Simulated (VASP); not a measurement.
The cell holds one LiF (rock salt) (110) slab, with vacuum along c, ions free to move until forces fall under 0.03 eV/Å, no reconstruction beyond this cell, dipole correction on. Ionisation potential and electron affinity count from the cell's own band edges, surface states included.

Data:

```
CELL_PARAMETERS angstrom
      2.86876     0.00000     0.00000
      0.00000     4.05704     0.00000
      0.00000     0.00000    29.44442
ATOMIC_POSITIONS crystal
  Li 0.00000 0.00000 0.28577
  Li 0.50000 0.50000 0.32527
  Li 0.00000 0.00000 0.37903
  Li 0.50000 0.50000 0.42623
  Li 0.00000 0.00000 0.47574
  Li 0.50000 0.50000 0.52426
  Li 0.00000 0.00000 0.57377
  Li 0.50000 0.50000 0.62097
  Li 0.00000 0.00000 0.67473
  Li 0.50000 0.50000 0.71423
  F  0.50000 0.00000 0.32765
  F  0.00000 0.50000 0.28130
  F  0.50000 0.00000 0.42648
  F  0.00000 0.50000 0.37799
  F  0.50000 0.00000 0.52425
  F  0.00000 0.50000 0.47575
  F  0.50000 0.00000 0.62201
  F  0.00000 0.50000 0.57352
  F  0.50000 0.00000 0.71870
  F  0.00000 0.50000 0.67235
```

All values below come from PBE GGA, VASP's PBE PAW potentials (set 64) (plane waves; VASP 6.6.1). Settings: 450 eV cut-off, 7×5×1 Γ-centred mesh, Gaussian smearing of 0.050 eV, potentials Li_sv F.

Slab and bulk use different k-meshes, so the surface energy is good to a few per cent at best.

| Item | Result |
|---|---|
| surface energy | 0.75 J/m^2 |
| ionisation potential | 7.19 eV |
| electron affinity | 1.08 eV |
| band gap (on the k-mesh) | 6.11 eV |

The cell is a thin slab with vacuum, built from LiF (rock salt): (110) face.
